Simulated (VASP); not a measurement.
Consider the following.

```
TaC
1.0
    3.16682     0.00000     0.00000
    0.00000     3.16682     0.00000
    0.00000     0.00000    28.49808
Ta C
6 6
Direct
  0.00000   0.50000   0.30861
  0.50000   0.00000   0.38376
  0.00000   0.50000   0.45958
  0.50000   0.00000   0.54042
  0.00000   0.50000   0.61624
  0.50000   0.00000   0.69139
  0.00000   0.50000   0.38160
  0.50000   0.00000   0.30158
  0.00000   0.50000   0.53844
  0.50000   0.00000   0.46156
  0.00000   0.50000   0.69842
  0.50000   0.00000   0.61840
```

All values below come from PBE GGA, VASP's PBE PAW potentials (set 64) (plane waves; VASP). Settings: PREC = Normal, 450 eV cut-off, 9×9×1 Γ-centred mesh, first-order Methfessel-Paxton smearing of 0.10 eV, potentials Ta_pv C.

Unless said otherwise, spin-orbit coupling is left out, though it shifts the bands of the heavy elements here.

Question: Predict the energy per atom (σ→0), band gap (on the k-mesh) with the smallest direct gap where there is one.

Answer: 
- band gap (on the k-mesh): none (metal, semimetal or under 0.01 eV)
- energy per atom (σ→0): -10.949 eV/atom

Only differences to runs with the same potentials and settings are physical.

The cell is a thin slab with vacuum, built from TaC (rock salt): (100) face.
